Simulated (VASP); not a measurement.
# Ce2CoH (P6_3/mmc) in VASP: single point with PBE

Aim: the single point of Ce2CoH with PBE.

Everything below comes from runs of VASP 6.6.1. Logs are shortened: lines on timing, memory, paths and dates and some standing lists are left out, and cuts for length are marked.

## 1. The structure

The structure is hexagonal, space group P6_3/mmc (No. 194). Conventional cell: a = 3.969 Å, b = 3.969 Å, c = 14.623 Å, α = 90.00°, β = 90.00°, γ = 120.00°. Around Co (site symmetry -3m) lie 6 Ce at 2.69 Å. Ce (site symmetry 3m) is surrounded by 1 H at 2.24 Å. H (site symmetry -6m2) is surrounded by 2 Ce at 2.24 Å.

The cell was built by a generator and needn't be a form met in nature.

## 2. Single point, PBE, collinear spin, twin_end start

Contents of INCAR:

```
PREC = Accurate ; ENCUT = 520
EDIFF = 1E-7 ; ISMEAR = -1
SIGMA = 0.0127 ; LREAL = F
LASPH = T ; NELM = 150
ALGO = Normal ; ISIF = 2
LWAVE = F ; LCHARG = T
ISPIN = 2 ; MAGMOM = -0.17 -0.17 0.51 0.51 0.51 0.51 0 0
LORBIT = 11 ; LMAXMIX = 6
GGA = PE ; LELF = T
LVHAR = T ; NBANDS = 48
```

Contents of KPOINTS:

```
Automatic mesh
0
Gamma
  5 5 2
```

Contents of POSCAR:

```
Ce2CoH
1.0
    1.9842744204      3.4368641123      0.0000000000
   -1.9842744204      3.4368641123      0.0000000000
    0.0000000000      0.0000000000     14.6229716023
Co Ce H
2 4 2
Direct
    0.0000000000      0.0000000000      0.0000000000
    0.0000000000      0.0000000000      0.5000000000
    0.3333333333      0.3333333333      0.0969459210
    0.6666666667      0.6666666667      0.5969459210
    0.3333333333      0.3333333333      0.4030540790
    0.6666666667      0.6666666667      0.9030540790
    0.3333333333      0.3333333333      0.2500000000
    0.6666666667      0.6666666667      0.7500000000
```

Potentials or basis: VASP PAW PBE potentials, release 64 (Co, Ce, H).

Run with:

```console
> cat potpaw_PBE.64/Co/POTCAR potpaw_PBE.64/Ce/POTCAR potpaw_PBE.64/H/POTCAR > POTCAR
> mpirun -np 1 vasp_std > vasp.out
```

OUTCAR:

```text
PREC = Accurate
   ENCUT = 520
   EDIFF = 1E-7
   ISMEAR = -1
   LREAL = F
   LASPH = T
   NELM = 150
   ISIF = 2
   ISPIN = 2
   LORBIT = 11
   GGA = PE

 ion  position               nearest neighbor table
   1  0.000  0.000  0.000-   3 2.69   6 2.69   6 2.69   6 2.69   3 2.69   3 2.69
   2  0.000  0.000  0.500-   4 2.69   5 2.69   4 2.69   4 2.69   5 2.69   5 2.69
   3  0.333  0.333  0.097-   1 2.69   1 2.69   1 2.69
   4  0.667  0.667  0.597-   2 2.69   2 2.69   2 2.69
   5  0.333  0.333  0.403-   2 2.69   2 2.69   2 2.69
   6  0.667  0.667  0.903-   1 2.69   1 2.69   1 2.69
   7  0.333  0.333  0.250-
   8  0.667  0.667  0.750-

  LATTYP: Found a hexagonal cell.
 ALAT       =     3.9685488408
 C/A-ratio  =     3.6847150404

  Lattice vectors:

 A1 = (   1.9842744204,  -3.4368641123,   0.0000000000)
 A2 = (   1.9842744204,   3.4368641123,   0.0000000000)
 A3 = (   0.0000000000,   0.0000000000,  14.6229716023)

Analysis of symmetry for initial positions (statically):
=====================================================================
 Subroutine PRICEL returns:
 Original cell was already a primitive cell.

 Routine SETGRP: Setting up the symmetry group for a
 hexagonal supercell.

 Subroutine GETGRP returns: Found 24 space group operations
 (whereof 12 operations were pure point group operations)
 out of a pool of 24 trial point group operations.

The static configuration has the point symmetry D_3d.
 The point group associated with its full space group is D_6h.

Analysis of symmetry for dynamics (positions and initial velocities):
=====================================================================
 Subroutine PRICEL returns:
 Original cell was already a primitive cell.

 Routine SETGRP: Setting up the symmetry group for a
 hexagonal supercell.

 Subroutine GETGRP returns: Found 24 space group operations
 (whereof 12 operations were pure point group operations)
 out of a pool of 24 trial point group operations.

The dynamic configuration has the point symmetry D_3d.
 The point group associated with its full space group is D_6h.

Analysis of structural, dynamic, and magnetic symmetry:
=====================================================================
 Subroutine PRICEL returns:
 Original cell was already a primitive cell.

 Routine SETGRP: Setting up the symmetry group for a
 hexagonal supercell.

 Subroutine GETGRP returns: Found 24 space group operations
 (whereof 12 operations were pure point group operations)
 out of a pool of 24 trial point group operations.

The overall configuration has the point symmetry D_3d.
 The point group associated with its full space group is D_6h.

 Subroutine INISYM returns: Found 24 space group operations
 (whereof 12 operations are pure point group operations),
 and found     1 'primitive' translations

----------------------------------------------------------------------------------------

                                     Primitive cell

  volume of cell :     199.4480

  direct lattice vectors                    reciprocal lattice vectors
     1.984274420  3.436864112  0.000000000     0.251981276  0.145481457  0.000000000
    -1.984274420  3.436864112  0.000000000    -0.251981276  0.145481457  0.000000000
     0.000000000  0.000000000 14.622971602     0.000000000  0.000000000  0.068385553

  length of vectors
     3.968548841  3.968548841 14.622971602     0.290962915  0.290962915  0.068385553

  position of ions in fractional coordinates (direct lattice)
     0.000000000  0.000000000  0.000000000
     0.000000000  0.000000000  0.500000000
     0.333333333  0.333333333  0.096945921
     0.666666667  0.666666667  0.596945921
     0.333333333  0.333333333  0.403054079
     0.666666667  0.666666667  0.903054079
     0.333333333  0.333333333  0.250000000
     0.666666667  0.666666667  0.750000000

[... 50 lines left out ...]
   number of dos      NEDOS =    301   number of ions     NIONS =      8
   total plane-waves  NPLWV = 100800
   dimension x,y,z NGX =    30 NGY =   30 NGZ =  112
   dimension x,y,z NGXF=    60 NGYF=   60 NGZF=  224
   ions per type =               2   4   2
   NGX,Y,Z   is equivalent  to a cutoff of  12.57, 12.57, 12.73 a.u.
   NGXF,Y,Z  is equivalent  to a cutoff of  25.13, 25.13, 25.47 a.u.
 SYSTEM =  unknown system
   PREC   = accura    normal or accurate (medium, high low for compatibility)
   ISTART =      0    job   : 0-new  1-cont  2-samecut
   ICHARG =      2    charge: 1-file 2-atom 10-const
   ISPIN  =      2    spin polarized calculation?
   LNONCOLLINEAR =      F non collinear calculations
   LSORBIT =      F    spin-orbit coupling
   LASPH  =      T    aspherical Exc in radial PAW
   ENCUT  =  520.0 eV  38.22 Ry    6.18 a.u.   7.38  7.38 27.19*2*pi/ulx,y,z
   NELM   =    150;   NELMIN=  2; NELMDL= -5     # of ELM steps
   EDIFF  = 0.1E-06   stopping-criterion for ELM
   LREAL  =      F    real-space projection
   EDIFFG = 0.1E-05   stopping-criterion for IOM
   NSW    =      0    number of steps for IOM
   IBRION =     -1    ionic relax: 0-MD 1-quasi-New 2-CG
   NFREE  =      0    steps in history (QN), initial steepest desc. (CG)
   ISIF   =      2    stress and relaxation
   ISYM   =      2    0-nonsym 1-usesym 2-fastsym
   POTIM  = 0.5000    time-step for ionic-motion
   TEBEG  =    0.0;   TEEND  =   0.0 temperature during run
   PSTRESS=    0.0 pullay stress
   NELECT =      68.0000    total number of electrons
   NUPDOWN=      -1.0000    fix difference up-down
   EMIN   =  10.00;   EMAX   =-10.00  energy-range for DOS
   EFERMI =   0.00;   METHOD = LEGACY
   ISMEAR =    -1;   SIGMA  =   0.01  broadening in eV -4-tet -1-fermi 0-gaus
   EFERMI_NEDOS =   21; number of points for ismear=-14 and -15
   IALGO  =     38    algorithm
   IMIX   =      4    mixing-type and parameters
     AMIX     =   0.40;   BMIX     =  1.00
     AMIX_MAG =   1.60;   BMIX_MAG =  1.00
  volume/ion in A,a.u.               =      24.93       168.24
  Fermi-wavevector in a.u.,A,eV,Ry     =   1.143671  2.161225 17.796204  1.307984
  Thomas-Fermi vector in A             =   2.280366
   LORBIT       =     11    0 simple, 1 ext, 2 COOP (PROOUT), +10 PAW based schemes
   GGA     = PE    functional components
   LHFCALC =     F    Hartree Fock is set to
   AEXX    =    0.0000 exact exchange contribution
   IVDW    =     0    specifies the selected vdW correction
   LEPSILON=     F    determine dielectric tensor
   LRPA    =     F    only Hartree local field effects (RPA)
 spin polarized calculation
  energy-cutoff  :      520.00
  volume of cell :      199.45
 maximum number of plane-waves:      5394
 NGX is ok and might be reduce to    30
   NGX = 15   NGY = 15   NGZ = 55

 number of electron      68.0000014 magnetization       2.0800477

 Free energy of the ion-electron system (eV)
  ---------------------------------------------------
  ext. energy  EPLUGINS =         0.00000000
  ---------------------------------------------------
  free energy    TOTEN  =       -44.29105812 eV

  energy without entropy =      -44.27946897  energy(sigma->0) =      -44.28526354

 E-fermi :   5.3417     XC(G=0):  -9.2444

 val. band max:        5.3266027788   @ k =   0.4000   0.2000   0.0000
 cond. band min:       5.3419472777   @ k =   0.4000  -0.0000   0.0000
 fundamental gap:      0.0153444989
 Fermi energy:         5.3417323015

 spin component 1

 k-point     1 :       0.0000    0.0000    0.0000
  band No.  band energies     occupation
      1     -29.4001      1.00000
      2     -29.3961      1.00000
      3     -29.2932      1.00000
      4     -29.2891      1.00000
      5     -12.6404      1.00000
      6     -12.5318      1.00000
[... 479 lines left out ...]
     45       5.6433      0.00000
     46       5.6440      0.00000
 Fermi energy:         5.3417323015

 spin component 2

 k-point     1 :       0.0000    0.0000    0.0000
  band No.  band energies     occupation
      1     -29.1437      1.00000
      2     -29.1397      1.00000
      3     -29.0361      1.00000
      4     -29.0319      1.00000
      5     -12.4420      1.00000
      6     -12.3300      1.00000
[... 479 lines left out ...]
     45       5.9499      0.00000
     46       5.9500      0.00000
 [bands above 46 left out]

------------------------ aborting loop because EDIFF is reached ----------------------------------------

  FORCE on cell =-STRESS in cart. coord.  units (eV):
  Direction    XX          YY          ZZ          XY          YZ          ZX
  --------------------------------------------------------------------------------------
  -------------------------------------------------------------------------------------
  Total       -0.2213936     -0.2213936     -0.1837584      0.0000000      0.0000000      0.0000000
  in kB       -1.7784672     -1.7784672     -1.4761415      0.0000000      0.0000000      0.0000000
  external PRESSURE =      -1.6776920 kB  Pullay stress =       0.0000000 kB

 VOLUME and BASIS-vectors are now :
 -----------------------------------------------------------------------------
  energy-cutoff  :      520.00
  volume of cell :      199.45
      direct lattice vectors                 reciprocal lattice vectors
     1.984274420  3.436864112  0.000000000     0.251981276  0.145481457  0.000000000
    -1.984274420  3.436864112  0.000000000    -0.251981276  0.145481457  0.000000000
     0.000000000  0.000000000 14.622971602     0.000000000  0.000000000  0.068385553

 POSITION                                       TOTAL-FORCE (eV/Angst)
 -----------------------------------------------------------------------------------
      0.00000      0.00000      0.00000        -0.000000     -0.000000      0.000000
      0.00000      0.00000      7.31149        -0.000000     -0.000000      0.000000
      0.00000      2.29124      1.41764         0.000000      0.000000      0.012838
      0.00000      4.58249      8.72912        -0.000000      0.000000      0.012838
      0.00000      2.29124      5.89385        -0.000000      0.000000     -0.012838
      0.00000      4.58249     13.20533         0.000000     -0.000000     -0.012838
      0.00000      2.29124      3.65574        -0.000000     -0.000000     -0.000000
      0.00000      4.58249     10.96723        -0.000000      0.000000      0.000000
 -----------------------------------------------------------------------------------
    total drift:                               -0.000000      0.000000     -0.000000

  FREE ENERGIE OF THE ION-ELECTRON SYSTEM (eV)
  ---------------------------------------------------
  free  energy   TOTEN  =       -44.2910581193 eV

  energy  without entropy=      -44.2794689682  energy(sigma->0) =      -44.28526354

 total charge

# of ion       s       p       d       f       tot
--------------------------------------------------
    1        0.646   0.296   7.451   0.000   8.393
    2        0.646   0.296   7.451   0.000   8.393
    3        2.090   5.644   0.981   1.010   9.725
    4        2.090   5.644   0.981   1.010   9.725
    5        2.090   5.644   0.981   1.010   9.725
    6        2.090   5.644   0.981   1.010   9.725
    7        0.548   0.003   0.000   0.000   0.551
    8        0.548   0.003   0.000   0.000   0.551
--------------------------------------------------
tot         10.750  23.172  18.825   4.038  56.787

 magnetization (x)

# of ion       s       p       d       f       tot
--------------------------------------------------
    1       -0.003   0.031  -0.176   0.000  -0.148
    2       -0.003   0.031  -0.176   0.000  -0.148
    3       -0.000  -0.000   0.045   0.490   0.534
    4       -0.000  -0.000   0.045   0.490   0.534
    5       -0.000  -0.000   0.045   0.490   0.534
    6       -0.000  -0.000   0.045   0.490   0.534
    7       -0.004   0.000   0.000   0.000  -0.003
    8       -0.004   0.000   0.000   0.000  -0.003
--------------------------------------------------
tot         -0.015   0.060  -0.172   1.959   1.832
```

Run time: 7.7 min. Hardware: 1 thread of Intel Xeon Platinum 8488C (Sapphire Rapids), shared host; peak memory 0.46 GiB.

Results:

- Free energy: -44.2911 eV
- Pressure: -0.2 GPa
- Largest force: 0.013 eV/Å
- Band gap on the k mesh: none (metal or under the smearing width)
- Net moment: 2.08 μB per cell
- Site moments: Co -0.15; Ce +0.53; H -0.00 μB
- Valence electrons inside the program's atomic spheres: Co 8.39; Ce 9.72; H 0.55

Forces in eV/Å, atoms in the order of the input:
```
Co   0.000  0.000  0.000
Co   0.000  0.000  0.000
Ce   0.000  0.000  0.013
Ce   0.000  0.000  0.013
Ce   0.000  0.000 -0.013
Ce   0.000  0.000 -0.013
H    0.000  0.000  0.000
H    0.000  0.000  0.000
```

Caveat: the k mesh is coarse (spacing up to 0.37 Å⁻¹), so the values aren't converged; the magnetic or orbital state may not be the lowest; spin-orbit coupling is left out, which moves the levels of the heavy elements; without U or exact exchange the f levels are misplaced, which can close gaps and shift moments and volumes.
